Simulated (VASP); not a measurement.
# GaIr (P4/mmm) in VASP: single point with PBE

Aim: the single point of GaIr with PBE.

Everything below comes from runs of VASP 6.6.1. Logs are shortened: lines on timing, memory, paths and dates and some standing lists are left out, and cuts for length are marked.

## Step 1: The cell of the first run

It takes space group P4/mmm (No. 123, tetragonal). The conventional cell has a = 2.671 Å, b = 2.671 Å, c = 4.947 Å, α = 90.00°, β = 90.00°, γ = 90.00°. Ga (site symmetry 4/mmm) has 2 Ir at 2.47 Å and 4 Ga at 2.67 Å within 3.3 Å. Within 3.3 Å of Ir (site symmetry 4/mmm) lie 2 Ga at 2.47 Å and 4 Ir at 2.67 Å.

The cell was generated, and may not be a known phase.

## Step 2: Single point, PBE, collinear spin

INCAR

```
SYSTEM = GaIr
PREC = Accurate
ENCUT = 500
EDIFF = 1E-6
ISMEAR = 0
SIGMA = 0.1
LREAL = .False.
LASPH = .True.
NELM = 200
ALGO = Normal
ISIF = 2
LWAVE = .False.
LCHARG = .False.
ISPIN = 2
MAGMOM = 0 1
LORBIT = 11
LMAXMIX = 4
GGA = PE
NBANDS = 22
GGA_COMPAT = .False.
```

KPOINTS

```
Automatic mesh
0
Gamma
  6 6 4
  0 0 0
```

POSCAR

```
GaIr
1.0
    2.6705405397      0.0000000000      0.0000000000
    0.0000000000      2.6705405397      0.0000000000
    0.0000000000      0.0000000000      4.9468074494
Ga Ir
1 1
Direct
    0.5000000000      0.5000000000      0.0000000000
    0.5000000000      0.5000000000      0.5000000000
```

Potentials or basis: VASP PAW PBE potentials, release 64 (Ga_d, Ir).

Run with:

```bash
cat potpaw_PBE.64/Ga_d/POTCAR potpaw_PBE.64/Ir/POTCAR > POTCAR
mpirun -np 1 vasp_std > vasp.out
```

OUTCAR:

```text
SYSTEM = GaIr
   PREC = Accurate
   ENCUT = 500
   EDIFF = 1E-6
   ISMEAR = 0
   LREAL = .False.
   LASPH = .True.
   NELM = 200
   ISIF = 2
   ISPIN = 2
   LORBIT = 11
   GGA = PE

 ion  position               nearest neighbor table
   1  0.500  0.500  0.000-   2 2.47   2 2.47
   2  0.500  0.500  0.500-   1 2.47   1 2.47

  LATTYP: Found a simple tetragonal cell.
 ALAT       =     2.6705405397
 C/A-ratio  =     1.8523618630

  Lattice vectors:

 A1 = (   2.6705405397,   0.0000000000,   0.0000000000)
 A2 = (   0.0000000000,   2.6705405397,   0.0000000000)
 A3 = (   0.0000000000,   0.0000000000,   4.9468074494)

Analysis of symmetry for initial positions (statically):
=====================================================================
 Subroutine PRICEL returns:
 Original cell was already a primitive cell.

 Routine SETGRP: Setting up the symmetry group for a
 simple tetragonal supercell.

 Subroutine GETGRP returns: Found 16 space group operations
 (whereof 16 operations were pure point group operations)
 out of a pool of 16 trial point group operations.

The static configuration has the point symmetry D_4h.

Analysis of symmetry for dynamics (positions and initial velocities):
=====================================================================
 Subroutine PRICEL returns:
 Original cell was already a primitive cell.

 Routine SETGRP: Setting up the symmetry group for a
 simple tetragonal supercell.

 Subroutine GETGRP returns: Found 16 space group operations
 (whereof 16 operations were pure point group operations)
 out of a pool of 16 trial point group operations.

The dynamic configuration has the point symmetry D_4h.

Analysis of structural, dynamic, and magnetic symmetry:
=====================================================================
 Subroutine PRICEL returns:
 Original cell was already a primitive cell.

 Routine SETGRP: Setting up the symmetry group for a
 simple tetragonal supercell.

 Subroutine GETGRP returns: Found 16 space group operations
 (whereof 16 operations were pure point group operations)
 out of a pool of 16 trial point group operations.

The overall configuration has the point symmetry D_4h.

 Subroutine INISYM returns: Found 16 space group operations
 (whereof 16 operations are pure point group operations),
 and found     1 'primitive' translations

----------------------------------------------------------------------------------------

                                     Primitive cell
[... 113 lines left out ...]
  Fermi-wavevector in a.u.,A,eV,Ry     =   1.398646  2.643058 26.615878  1.956212
  Thomas-Fermi vector in A             =   2.521784
   LORBIT       =     11    0 simple, 1 ext, 2 COOP (PROOUT), +10 PAW based schemes
   GGA     = PE    functional components
   LHFCALC =     F    Hartree Fock is set to
   AEXX    =    0.0000 exact exchange contribution
   IVDW    =     0    specifies the selected vdW correction
   LEPSILON=     F    determine dielectric tensor
   LRPA    =     F    only Hartree local field effects (RPA)
 spin polarized calculation
 Gauss-broadening in eV      SIGMA  =   0.10
  energy-cutoff  :      500.00
  volume of cell :       35.28
 maximum number of plane-waves:       924
 NGX is ok and might be reduce to    20
   NGX =  9   NGY =  9   NGZ = 19

 number of electron      22.0000001 magnetization       0.7237959

 Free energy of the ion-electron system (eV)
  ---------------------------------------------------
  ext. energy  EPLUGINS =         0.00000000
  ---------------------------------------------------
  free energy    TOTEN  =       -10.73475018 eV

  energy without entropy =      -10.72760833  energy(sigma->0) =      -10.73117926

 E-fermi :   6.2270     XC(G=0): -11.8922

 val. band max:        6.2108551553   @ k =   0.3333   0.1667   0.5000
 cond. band min:       6.2418123281   @ k =   0.5000   0.3333   0.5000
 fundamental gap:      0.0309571728
 Fermi energy:         6.2270299806

 spin component 1

 k-point     1 :       0.0000    0.0000    0.0000
  band No.  band energies     occupation
      1      -8.9882      1.00000
      2      -8.8136      1.00000
      3      -8.4433      1.00000
      4      -8.4433      1.00000
      5      -8.4212      1.00000
      6      -4.2806      1.00000
[... 589 lines left out ...]
     21      25.2030      0.00000
     22      25.3465      0.00000

 [... further k-points ...]

 spin component 2

 k-point     1 :       0.0000    0.0000    0.0000
  band No.  band energies     occupation
      1      -8.9782      1.00000
      2      -8.8041      1.00000
      3      -8.4369      1.00000
      4      -8.4369      1.00000
      5      -8.4137      1.00000
      6      -4.1874      1.00000
[... 589 lines left out ...]
     21      25.2799      0.00000
     22      25.4438      0.00000

 [... further k-points ...]

------------------------ aborting loop because EDIFF is reached ----------------------------------------

  FORCE on cell =-STRESS in cart. coord.  units (eV):
  Direction    XX          YY          ZZ          XY          YZ          ZX
  --------------------------------------------------------------------------------------
  -------------------------------------------------------------------------------------
  Total        0.0038350      0.0038350      0.2588210      0.0000000      0.0000000      0.0000000
  in kB        0.1741595      0.1741595     11.7540301      0.0000000      0.0000000      0.0000000
  external PRESSURE =       4.0341164 kB  Pullay stress =       0.0000000 kB

 VOLUME and BASIS-vectors are now :
 -----------------------------------------------------------------------------
  energy-cutoff  :      500.00
  volume of cell :       35.28
      direct lattice vectors                 reciprocal lattice vectors
     2.670540540  0.000000000  0.000000000     0.374456027  0.000000000  0.000000000
     0.000000000  2.670540540  0.000000000     0.000000000  0.374456027  0.000000000
     0.000000000  0.000000000  4.946807449     0.000000000  0.000000000  0.202150581

 POSITION                                       TOTAL-FORCE (eV/Angst)
 -----------------------------------------------------------------------------------
      1.33527      1.33527      0.00000         0.000000      0.000000      0.000000
      1.33527      1.33527      2.47340         0.000000      0.000000      0.000000
 -----------------------------------------------------------------------------------
    total drift:                               -0.000000     -0.000000     -0.000000

  FREE ENERGIE OF THE ION-ELECTRON SYSTEM (eV)
  ---------------------------------------------------
  free  energy   TOTEN  =       -10.7347501772 eV

  energy  without entropy=      -10.7276083334  energy(sigma->0) =      -10.73117926

 total charge

# of ion       s       p       d       tot
------------------------------------------
    1        0.994   0.700   9.985  11.680
    2        0.648   0.470   7.048   8.166
--------------------------------------------------
tot          1.642   1.171  17.033  19.846

 magnetization (x)

# of ion       s       p       d       tot
------------------------------------------
    1        0.005   0.021   0.002   0.028
    2        0.019   0.014   0.626   0.659
--------------------------------------------------
tot          0.024   0.035   0.628   0.687
```

OSZICAR:

```text
N       E                     dE             d eps       ncg     rms          rms(c)
DAV:   1     0.155834654890E+03    0.15583E+03   -0.96001E+03  2800   0.152E+03
DAV:   2     0.198822605766E+01   -0.15385E+03   -0.14354E+03  2700   0.375E+02
DAV:   3    -0.109274226698E+02   -0.12916E+02   -0.12713E+02  3134   0.827E+01
DAV:   4    -0.111601026217E+02   -0.23268E+00   -0.23256E+00  3018   0.117E+01
DAV:   5    -0.111645227191E+02   -0.44201E-02   -0.44198E-02  3338   0.151E+00    0.932E+00
DAV:   6    -0.109131613339E+02    0.25136E+00   -0.23123E+00  3232   0.954E+00    0.389E+00
DAV:   7    -0.107591507416E+02    0.15401E+00   -0.68383E-01  3336   0.602E+00    0.260E+00
DAV:   8    -0.107354019035E+02    0.23749E-01   -0.62109E-02  3272   0.187E+00    0.725E-01
DAV:   9    -0.107349495625E+02    0.45234E-03   -0.26557E-03  3150   0.412E-01    0.336E-01
DAV:  10    -0.107347579779E+02    0.19158E-03   -0.98614E-04  3528   0.282E-01    0.733E-02
DAV:  11    -0.107347474348E+02    0.10543E-04   -0.19838E-04  3048   0.138E-01    0.222E-02
DAV:  12    -0.107347504263E+02   -0.29915E-05   -0.11150E-05  3208   0.206E-02    0.103E-02
DAV:  13    -0.107347501772E+02    0.24912E-06   -0.72414E-07  2066   0.734E-03
   1 F= -.10734750E+02 E0= -.10731179E+02  d E =-.714184E-02  mag=     0.7239
```

Run time: 35 s. Hardware: 1 thread of Intel Xeon 8481C, shared host; peak memory 0.18 GiB.

Results:

```yaml
Free_energy: -10.7348 eV
Pressure: 0.4 GPa
Net_moment: 0.72 μB per cell
Site_moments: Ga +0.03; Ir +0.66 μB
Valence_electrons_inside_the_program's_atomic_spheres: Ga 11.68; Ir 8.17
```

Stress tensor (GPa, compression positive):
```
0.02 0.00 0.00
0.00 0.02 0.00
0.00 0.00 1.18
```

Levels at points of the mesh, in eV from the Fermi level:
Spin up:
```csv
k point,band 8,band 9,band 10,band 11,band 12,band 13,band 14,band 15
"(0.00, 0.00, 0.00)",-4.74,-2.48,-0.40,-0.40,0.58,1.06,10.14,10.14
"(0.50, 0.00, 0.00)",-3.99,-3.59,-1.09,-0.05,1.45,1.82,3.22,6.76
"(0.50, 0.50, 0.00)",-3.08,-3.08,0.09,0.09,2.85,4.44,5.36,6.08
"(0.00, 0.00, 0.50)",-4.74,-4.56,-0.53,-0.53,1.06,6.47,9.12,11.37
"(0.50, 0.00, 0.50)",-4.71,-3.63,-1.09,-0.44,-0.14,0.64,4.59,11.30
"(0.50, 0.50, 0.50)",-3.73,-2.60,0.36,2.16,2.16,2.85,5.28,5.45
```
Spin down:
| k point | band 8 | band 9 | band 10 | band 11 | band 12 | band 13 | band 14 | band 15 |
| --- | --- | --- | --- | --- | --- | --- | --- | --- |
| (0.00, 0.00, 0.00) | -4.48 | -2.41 | 0.18 | 0.18 | 0.82 | 1.58 | 10.23 | 10.23 |
| (0.50, 0.00, 0.00) | -3.55 | -3.51 | -0.62 | 0.54 | 1.54 | 2.06 | 3.33 | 7.06 |
| (0.50, 0.50, 0.00) | -2.59 | -2.59 | 0.17 | 0.17 | 3.19 | 4.62 | 5.44 | 6.19 |
| (0.00, 0.00, 0.50) | -4.48 | -4.34 | 0.04 | 0.04 | 1.58 | 6.61 | 9.28 | 11.45 |
| (0.50, 0.00, 0.50) | -4.48 | -3.40 | -0.61 | -0.14 | 0.44 | 0.74 | 4.88 | 11.36 |
| (0.50, 0.50, 0.50) | -3.32 | -2.36 | 0.41 | 2.34 | 2.34 | 3.19 | 5.36 | 5.58 |

Caveat: the k points lie up to 0.39 Å⁻¹ apart; spin-orbit coupling is left out, which moves the levels of the heavy elements.
